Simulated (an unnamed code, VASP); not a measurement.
# Cross-check of BN between VASP and the unnamed code, part 3 of 3

Wanted: the spread between two codes on one cell, functional and k mesh. Of the first pair: The structure shown is the end of the unnamed-code relaxation below.

VASP 6.6.1 and the unnamed code.

So far. Step 3 (VASP: single point, PBE with D3(BJ), relaxed cell, pair …): The run ends at a pressure of 0.09 GPa, with forces up to 3.9e-4 eV/Å.

### Step 6. VASP: single point, PBE with D3(BJ), start cell, pair 2 (continued)

Level of this step: PBE with D3(BJ); plane waves and PAW (B, N) (VASP).

Numbers of over 12 decimals in the logs are rounded to 6 here.

OUTCAR, selected parts (step 6):

```text
 Edisp (eV)   -2.11485

  Total       2.80261     2.80261    -0.23069     0.00000     0.00000     0.00000
  in kB      11.78062    11.78062    -0.96971     0.00000     0.00000     0.00000
  external pressure =        7.53 kB  Pullay stress =        0.00 kB

 POSITION                                       TOTAL-FORCE (eV/Angst)
 -----------------------------------------------------------------------------------
     -0.00000      1.44337      8.00002         0.000000      0.000000      0.022869
      1.25000      0.72169     11.33001         0.000000     -0.000000      0.003745
     -0.00000      1.44337     14.66000        -0.000000      0.000000      0.000534
      1.25000      0.72169     17.98999        -0.000000      0.000000      0.000112
     -0.00000      1.44337     21.32001        -0.000000      0.000000     -0.000112
      1.25000      0.72169     24.65000         0.000000      0.000000     -0.000534
     -0.00000      1.44337     27.97999        -0.000000      0.000000     -0.003745
      1.25000      0.72169     31.30998        -0.000000      0.000000     -0.022869
      1.25000      0.72169      8.00002         0.000000     -0.000000     -0.024385
     -0.00000      1.44337     11.33001         0.000000     -0.000000      0.002313
      1.25000      0.72169     14.66000        -0.000000      0.000000      0.000228
     -0.00000      1.44337     17.98999        -0.000000      0.000000      0.000024
      1.25000      0.72169     21.32001         0.000000      0.000000     -0.000024
     -0.00000      1.44337     24.65000        -0.000000      0.000000     -0.000228
      1.25000      0.72169     27.97999        -0.000000      0.000000     -0.002313
     -0.00000      1.44337     31.30998        -0.000000      0.000000      0.024385
 -----------------------------------------------------------------------------------
    total drift:                                0.002682     -0.000003      0.000004

  FREE ENERGIE OF THE ION-ELECTRON SYSTEM (eV)
  ---------------------------------------------------
  free  energy   TOTEN  =      -142.7427103619 eV

  energy  without entropy=     -142.7427103619  energy(sigma->0) =     -142.74271036

[... 1 part as in an earlier step ...]

[... 2 further parts left out ...]
[key lines of the parts left out:]
E-fermi :  -0.6218
```

The run ends at a pressure of 0.75 GPa, with forces up to 0.024 eV/Å.

### Step 7. Differences

What differs besides the data sets and the points named for the pairs above, as far as they apply: the unnamed code takes its cutoff from its data sets, VASP runs at 520 eV. Total energies have different zeros and are not compared.

Where the cell holds vacuum, a pressure given here is an average over it and none of the material.

### Step 8. The unnamed code: relaxation, PBE with D3(BJ)

This run makes the geometry at which the two programs are then compared.

The structure compared here is the end of the unnamed-code relaxation.

This is the run of step 5 again, met here at its other cell.

### Step 9. VASP: single point, PBE with D3(BJ), relaxed cell, pair 3

The same cell, functional, mesh and smearing now go to VASP, with its own data sets.

INCAR

```
SYSTEM = BN
PREC = Accurate
ENCUT = 520
EDIFF = 1E-06
NELM = 120
ISMEAR = 0
SIGMA = 0.02
LREAL = .FALSE.
ALGO = Normal
GGA = PE
IVDW = 12
NBANDS = 48
LORBIT = 11
LWAVE = .FALSE.
LCHARG = .FALSE.
ISIF = 2
LDIPOL = .TRUE.
IDIPOL = 3
DIPOL = 0.5 0.5 0.279
LVHAR = .TRUE.
LASPH = .TRUE.
GGA_COMPAT = .FALSE.
EFERMI = MIDGAP
NELMDL = -8
KPAR = 4
```

POSCAR

```
BN
1.0
    2.5061386184      0.0000000000      0.0000000000
   -1.2530693092      2.1703797089      0.0000000000
    0.0000000000      0.0000000000     70.4199303600
B N
8 8
Direct
    0.3333333334      0.6666666668      0.1142758077
    0.6666666668      0.3333333334      0.1615946261
    0.3333333334      0.6666666668      0.2086223036
    0.6666666668      0.3333333334      0.2556289926
    0.3333333334      0.6666666668      0.3025936554
    0.6666666668      0.3333333334      0.3496003445
    0.3333333334      0.6666666668      0.3966280219
    0.6666666668      0.3333333334      0.4439468403
    0.6666666668      0.3333333334      0.1142525143
    0.3333333334      0.6666666668      0.1615929985
    0.6666666668      0.3333333334      0.2086220382
    0.3333333334      0.6666666668      0.2556289876
    0.6666666668      0.3333333334      0.3025936604
    0.3333333334      0.6666666668      0.3496006098
    0.6666666668      0.3333333334      0.3966296495
    0.3333333334      0.6666666668      0.4439701338
```

KPOINTS

```
Automatic mesh
0
Gamma
12 12 1
0 0 0
```

The projector-augmented-wave data sets are B and N (PBE family, release 64).

Started as:

```sh
> mpirun -np 4 vasp_std
```

Log:

```text
[... set-up lines as in an earlier step ...]
 entering main loop
       N       E                     dE             d eps       ncg     rms          rms(c)
DAV:   1     0.528558940368E+03    0.52856E+03   -0.27166E+04  1896   0.108E+03
DAV:   2    -0.836832447000E+02   -0.61224E+03   -0.57278E+03  2576   0.279E+02
DAV:   3    -0.152933313171E+03   -0.69250E+02   -0.68564E+02  2304   0.101E+02
DAV:   4    -0.154905689570E+03   -0.19724E+01   -0.19673E+01  2312   0.204E+01
[...]
DAV:  26    -0.140637437218E+03   -0.44125E-05   -0.55514E-08  1440   0.798E-04    0.430E-04
DAV:  27    -0.140637440238E+03   -0.30207E-05   -0.22187E-08  1400   0.678E-04    0.218E-04
DAV:  28    -0.140637441106E+03   -0.86754E-06   -0.56601E-09  1432   0.432E-04
   1 F= -.14275151E+03 E0= -.14275151E+03  d E =0.000000E+00
```

Hardware: 4 MPI ranks of AMD EPYC 9R45 (Zen 5), shared host.

From OUTCAR (step 9):

```text
 Edisp (eV)   -2.11407

  Total       0.40009     0.40009    -0.13310     0.00000     0.00000    -0.00000
  in kB       1.67353     1.67353    -0.55672     0.00000     0.00000    -0.00000
  external pressure =        0.93 kB  Pullay stress =        0.00 kB

 POSITION                                       TOTAL-FORCE (eV/Angst)
 -----------------------------------------------------------------------------------
      0.00000      1.44692      8.04729        -0.000000      0.000000     -0.000299
      1.25307      0.72346     11.37948         0.000000     -0.000000     -0.000036
      0.00000      1.44692     14.69117        -0.000000      0.000000      0.000146
      1.25307      0.72346     18.00138         0.000000     -0.000000     -0.000221
      0.00000      1.44692     21.30862        -0.000000      0.000000      0.000221
      1.25307      0.72346     24.61883         0.000000     -0.000000     -0.000146
      0.00000      1.44692     27.93052        -0.000000     -0.000000      0.000036
      1.25307      0.72346     31.26271         0.000000     -0.000000      0.000299
      1.25307      0.72346      8.04565         0.000000     -0.000000     -0.000263
      0.00000      1.44692     11.37937         0.000000     -0.000000     -0.000199
      1.25307      0.72346     14.69115         0.000000      0.000000      0.000519
      0.00000      1.44692     18.00138         0.000000      0.000000     -0.000384
      1.25307      0.72346     21.30862        -0.000000     -0.000000      0.000384
      0.00000      1.44692     24.61885        -0.000000     -0.000000     -0.000519
      1.25307      0.72346     27.93063        -0.000000      0.000000      0.000199
      0.00000      1.44692     31.26435        -0.000000      0.000000      0.000263
 -----------------------------------------------------------------------------------
    total drift:                               -0.000001     -0.000001      0.000138

  FREE ENERGIE OF THE ION-ELECTRON SYSTEM (eV)
  ---------------------------------------------------
  free  energy   TOTEN  =      -142.7515070462 eV

  energy  without entropy=     -142.7515070462  energy(sigma->0) =     -142.75150705

[... 1 part as in an earlier step ...]

[... 2 further parts left out ...]
[key lines of the parts left out:]
E-fermi :  -0.6575
```

The run ends at a pressure of 0.09 GPa, with forces up to 5.2e-4 eV/Å.

### Step 10. Differences

Compared:

```tsv
quantity	unnamed code	VASP	difference
gap on the k mesh (eV)	4.264	4.261	+0.003
```

A gap on the mesh is an upper bound, since the band edges may lie between its points. Where the cell holds vacuum, a pressure given here is an average over it and none of the material.

### Step 11. Summary of results

| Quantity | Value |
| --- | --- |
| difference in gap on the k mesh (single point, PBE with D3(BJ), relaxed cell, pair 1) | 0.0034 eV |
| r.m.s. force difference (single point, PBE with D3(BJ), start cell, pair 2) | 0.15 meV/Å |
| difference in gap on the k mesh (single point, PBE with D3(BJ), relaxed cell, pair 3) | 0.0034 eV |

The difference in gap on the k mesh is 0.0034 eV (single point, PBE with D3(BJ), relaxed cell, pair 1), within the 0.08 eV picked in this series as the mark of a large difference. How closely two codes agree says nothing of how well the functional describes the real material.

[Lines on the potential files, build, host, timing and source positions are cut from VASP's logs without a mark.]

[Logs are printed without paths, hosts, clocks, repeated set-up lines and the standing remarks that a program may print on its own settings, such as how far it seeks lower states.]

[Hosts, paths, dates, database ids (printed as entryN), source tags and the programs' standing remarks are cut or masked in the printed files.]

[VASP runs that did not converge can be left out without a line of their own.]
